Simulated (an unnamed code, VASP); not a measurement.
# BiAs in two plane-wave programs, part 2 of 2

One calculation is typed for both programs; each brings its own data sets. How far apart do they land? The cell is generated by rule, not measured, and may not be a known phase. The cell is taken from a series of runs on this material, whose earlier steps may have relaxed, scaled, displaced or heated it; both programs get it as it stands.

VASP 6.6.1 and the unnamed code.

So far: Set-up; VASP: zone-centre phonons, RPBE.

The structure was built from a prototype and need not be the compound's stable phase.

## Step 3: unnamed code: zone-centre phonons, RPBE

Level of this step: the unnamed code beside VASP: Kohn-Sham DFT, plane waves, RPBE (unnamed code).

The unnamed code runs on its default PAW (the set named soft_2) files.

The same cell, functional, mesh and smearing now go to the unnamed code, which takes its cutoff from its data sets.

Contents of input.yaml:

```yaml
crystal:
  lattice:
    - [-2.107612228, 3.0371601588, 2.355223819]
    - [2.107612228, -3.0371601588, 2.355223819]
    - [2.107612228, 3.0371601588, -2.355223819]
  atoms:
    - { symbol: Bi, position: [0.4659082538, 0.9659082538, 0.5] }
    - { symbol: As, position: [0.0669062325, 0.0669062325, 0.0] }
kpoints:
  mp_grid: { grid: [12, 12, 12] }
hamiltonian:
  xc: rpbe
scf:
  occupations: { method: methfessel_paxton, width: 0.15 }
output:
  eigenvalues: true
phonons:
  method: dfpt
```

On the command line:

```bash
dft run input.yaml --threads 4 --pin off --max-ram 7168MiB --backend cpu --events-out ev --progress --plain --runs-dir out
```

Numbers of over 12 decimals in the logs are rounded to 6 here.

The log of the run:

```text
zone centre: on kpoints.mp_grid the ground state, and the responses unless they are solved on pairs of k-points, stand on 280 of the mesh's 1728 k-points, reduced under 4 symmetry operations, with k and −k counted as one. Each operation leaves every solved displacement unchanged or reverses it
Engine: dft, x86_64-unknown-linux-gnu
Pseudopotentials: kind: paw
Pseudopotential: Bi, paw, valence charge 15, recommended cutoff 420 eV (normal), Bi.paw
Pseudopotential: As, paw, valence charge 15, recommended cutoff 420 eV (normal), As.paw
Functional definition: RPBE
  parameter kappa = 0.804
  parameter beta = 0.066725
  exchange = rpbe_x(kappa = kappa, mu = beta*pi^2/3)
  correlation = pbe_c(beta = beta)
Crystal: 2 atoms, lattice volume = 60.305 Å³
Basis set: ecut = 420 eV, 1171 PW (Γ), exchange–correlation on 60×60×60 points (8 copies of the dense FFT grid, shifted against one another)
Bands: 19, of which v1, the nominal top of the filled ones, is band 15 counted from 1 (14 counted from 0)
Symmetry: 4 space group operations
k-points: 280 of 1728 (time reversal used)
Non-local potential: Bi, projectors of the file, l = 0: 2, l = 1: 2, l = 2: 2, l = 3: 2
Non-local potential: As, projectors of the file, l = 0: 2, l = 1: 2, l = 2: 3, l = 3: 1
PAW form: soft (Blöchl's): semilocal exchange-correlation on the pseudo side does not see the compensation charge
PAW frozen core: Bi, regenerated for the run's functional, and the local potential with it (the file was generated under x = pbe(κ = 0.804, μ = 0.219515), c = pbe(β = 0.066725))
PAW frozen core: As, regenerated for the run's functional, and the local potential with it (the file was generated under x = pbe(κ = 0.804, μ = 0.219515), c = pbe(β = 0.066725))
PAW one-centre angular grid: Bi, 590 points (default); XC on 64 Gauss nodes
PAW one-centre angular grid: As, 590 points (default); XC on 64 Gauss nodes
Initial density: superposition of atomic densities (neutral atoms: chi_scale 0, normalization atom), corrected by the library's trained network
Initial wavefunctions: pseudopotential atomic-orbital guess
Functional: x = rpbe, c = pbe(β = 0.066725)
SCF iter   1: F=—  HF=-17274.153101 eV  |F-HF|=—  |Δ(HF+E_count)|=         —  Δρ=2.57e-3  dr2=3.61e-3  ethr=1.77e-3  ⟨swp⟩=5.6  Hψ=25163  notcnv=0
preconditioner: auto → Kerker (q_TF=auto, 2.429 Å⁻¹)  [metal: Δε(μ)=0.022 eV  Ē_g=9.128 eV  σ=0.150 eV  W_gap=0.12  n_scr=14 (ndim 8)  ℏωp=15.1 eV  f_vac=0.006  D(μ)=0.10/eV (n_scr^D=0)]
SCF iter   2: F=—  HF=-17274.151676 eV  |F-HF|=—  |Δ(HF+E_count)|=   1.43e-3  S|Δr|=    0.00e0  Δρ=1.26e-3  dr2=9.15e-4  ethr=1.20e-5  ⟨swp⟩=2.2  Hψ=11220  notcnv=0
SCF iter   3: F=—  HF=-17274.151774 eV  |F-HF|=—  |Δ(HF+E_count)|=   9.85e-5  S|Δr|=    0.00e0  Δρ=5.09e-4  dr2=1.83e-4  ethr=3.05e-6  ⟨swp⟩=3.0  Hψ=9545  notcnv=0
SCF iter   4: F=—  HF=-17274.151809 eV  |F-HF|=—  |Δ(HF+E_count)|=   3.50e-5  S|Δr|=    0.00e0  Δρ=1.85e-4  dr2=3.33e-5  ethr=6.08e-7  ⟨swp⟩=2.0  Hψ=9520  notcnv=0
SCF iter   5: F=—  HF=-17274.151824 eV  |F-HF|=—  |Δ(HF+E_count)|=   1.45e-5  S|Δr|=    0.00e0  Δρ=8.66e-5  dr2=7.26e-6  ethr=1.11e-7  ⟨swp⟩=2.0  Hψ=8674  notcnv=0
SCF iter   6: F=—  HF=-17274.151829 eV  |F-HF|=—  |Δ(HF+E_count)|=   5.11e-6  S|Δr|=    0.00e0  Δρ=3.12e-5  dr2=8.14e-7  ethr=2.42e-8  ⟨swp⟩=2.0  Hψ=6721  notcnv=0
SCF iter   7: F=—  HF=-17274.151833 eV  |F-HF|=—  |Δ(HF+E_count)|=   4.11e-6  S|Δr|=    0.00e0  Δρ=8.44e-6  dr2=4.81e-8  ethr=2.71e-9  ⟨swp⟩=2.0  Hψ=9516  notcnv=0
SCF iter   8: F=—  HF=-17274.151833 eV  |F-HF|=—  |Δ(HF+E_count)|=   4.55e-8  S|Δr|=    0.00e0  Δρ=2.81e-6  dr2=5.51e-9  ethr=1.60e-10  ⟨swp⟩=2.0  Hψ=9527  notcnv=0
SCF iter   9: F=—  HF=-17274.151833 eV  |F-HF|=—  |Δ(HF+E_count)|=   3.06e-9  S|Δr|=    0.00e0  Δρ=7.37e-7  dr2=4.26e-10  ethr=1.84e-11  ⟨swp⟩=2.0  Hψ=8125  notcnv=0
SCF iter  10: F=—  HF=-17274.151833 eV  |F-HF|=—  |Δ(HF+E_count)|=  1.56e-10  S|Δr|=    0.00e0  Δρ=2.29e-7  dr2=5.07e-11  ethr=1.42e-12  ⟨swp⟩=2.1  Hψ=7961  notcnv=0
SCF iter  11: F=-17274.151833 eV  HF=-17274.151833 eV  |F-HF|=3.64e-12  |Δ(HF+E_count)|=  5.46e-11  S|Δr|=    0.00e0  Δρ=8.34e-8  dr2=4.47e-12  ethr=1.00e-12  ⟨swp⟩=6.2  Hψ=24716  notcnv=0
SCF 1 converged in 11 iterations: F = -17274.151833 eV  dr2 = 4.47e-12
  greatest PAW one-centre occupation: 0.999 electrons in one spin orbital (limit 2), on the As atom at site 1 (counted from 0), in its partial waves of l = 2
DFPT response loops at Γ: preconditioner auto → Kerker (q_TF=auto, 2.429 Å⁻¹) (partly filled bands, converged f_vac=0.009); β = 1.00, the filter's whole step (`scf.mixing.beta` (0.50) is not read by the response loops under this deck's `scf.mixing.preconditioner`; to damp them name `kerker` or `kerker_dos`, under which they read `scf.mixing.beta`, and type it under 1.00, their step now; both keys bind the ground state too); Broyden in place of MSR1
SCF converged after 11 iterations
Stability not checked: this state was not tested for a lower state beside it, because cold or Methfessel-Paxton smearing, or corrected tetrahedra, fill the levels in a way that the test cannot read (fill_not_monotonic; see scf.lower_state_search)
Free energy (F): -17274.151833 eV
Harris-Foulkes:  -17274.151833 eV  (|F-HF|=3.64e-12)
Internal energy: -17274.152437 eV  (E = F + TS)
E sigma→0 (E₀):  -17274.151984 eV
Entropy (-TS):   0.000604 eV (0.302 meV/atom)
Fermi energy:    9.182543 eV
Step filling:    the computed levels leave a gap of 0.0204 eV = 0.1 smearing widths at the electron count; against every level under it full and every level over it empty, smearing changes F+E_penalty+E_count by +0.193 meV and its σ→0 estimate by +0.042 meV
--- Per-component energies (eV) ---
  E_band       = -363.487180
  E_kinetic    = 402.655768
  E_local      = -3396.531982  (includes V_loc(G=0)·N_el)
  E_nonlocal   = -112.032762
  E_hartree    = 1507.709816
  E_xc         = -230.079637
  E_vxc        = -222.146753  (∫ρ·V_xc dr)
  E_paw        = -12518.682436  (= ΣΔE_a)
  E_vpaw       = -50.850666  (= ΣTr[D̂ρ^β])
  E_aug_tail   = -0.000403  (compensation charges beyond the density's cutoff)
  E_ewald      = -2927.014537
  E_core_change = -0.176263  (= ΣΔE_core)
  E_smearing   = 0.000604  (= −TS)
  E_closure    = 0.000000  (closes the sum)
  Σ components = -17274.151833   (vs F -17274.151833, Δ=0.00e0)
--- Band table (eV; the first three rows and the last of 280) ---
  k-point 0: bands = [... 11 lower, 2.3505, 7.5931, 7.6868, 7.9597, 11.7800, 11.8490, 12.3513, 15.6064]
  k-point 1: bands = [... 11 lower, 2.1738, 7.5769, 7.7374, 7.9029, 11.6312, 11.8557, 12.0667, 15.1604]
  k-point 2: bands = [... 11 lower, 1.6875, 7.5371, 7.6540, 7.9880, 11.0563, 11.6136, 11.7821, 14.7835]
  k-point 279: bands = [... 11 lower, 0.1339, 4.1652, 6.0312, 6.3085, 11.2563, 14.1104, 15.4299, 15.6252]
--- Phonons (Γ-DFPT): 6 representative perturbations + reference, on 280 of 1728 k-points (Σ response iterations 18) ---
  k mesh reduced under 4 symmetry operations, with k and −k counted as one. Each operation leaves every solved displacement unchanged or reverses it
  ASR residual: 2.694e-5 → 0.000e0 eV/Å²; symmetrization residual: 1.896e-5 eV/Å²
  ASR residual per site (eV/Å²): 1.98e-5 2.69e-5
  Γ frequencies (cm⁻¹): 0.00 0.00 0.00 78.11 122.89 160.71
  non-analytic LO–TO correction: not included (Born effective charges unavailable; polar crystals: no LO–TO splitting at Γ)
```

It took 91 s on 4 threads of AMD EPYC 7R43 (Zen 3), shared host.

In the SCF lines HF is the Harris–Foulkes energy and dr2 the Hartree energy of the density residual, in eV; the loop may stop once dr2 is under the threshold and the program's other checks hold. Hψ counts applications of the Hamiltonian.

## Step 4: Comparison

Known differences besides the potentials themselves: the data sets hold 30 valence electrons in the unnamed code (on its default PAW (the set named soft_2) files) and 20 in VASP; the cutoff is 420 eV in the unnamed code and 500 eV in VASP; the unnamed code makes its cores anew for this functional, VASP keeps those of its PBE data sets. Total energies have different zeros and are not compared.

Compared:

| quantity | unnamed code | VASP | difference |
| --- | --- | --- | --- |
| optical mode 1 (cm⁻¹) | 78.1 | 79.3 | -1.45 % |
| optical mode 2 (cm⁻¹) | 122.9 | 123.4 | -0.40 % |
| optical mode 3 (cm⁻¹) | 160.7 | 161.3 | -0.35 % |

Modes are paired by rising frequency, not by their patterns, so a pair may set unlike modes beside each other; they are those without the splitting of longitudinal modes.

## Step 5: Outcome

| Item | Value |
| --- | --- |
| r.m.s. difference of the optical zone-centre modes, each program's sorted by frequency (zone-centre phonons, RPBE) | 0.79 cm⁻¹ |
| difference in optical mode 1 (zone-centre phonons, RPBE) | -1.5 % |

What this shows: The r.m.s. difference of the optical zone-centre modes, each program's sorted by frequency is 0.79 cm⁻¹ (zone-centre phonons, RPBE). The data sets hold unlike numbers of valence electrons (30 in the unnamed code and 20 in VASP), so part of the differences may come from the potentials. Among the rows given in per cent, the largest difference of the zone-centre phonons, RPBE pair is in optical mode 1, -1.5 %. Such differences can come from data sets, numerical settings and the points named under the comparisons, not from the functional's error against experiment.

[Lines on the potential files, build, host, timing and source positions are cut from VASP's logs without a mark.]

[Logs are printed without paths, hosts, clocks, repeated set-up lines and the standing remarks that a program may print on its own settings, such as how far it seeks lower states.]

[Hosts, paths, dates, database ids (printed as entryN), source tags and the programs' standing remarks are cut or masked in the printed files.]

[VASP runs that did not converge can be left out without a line of their own.]
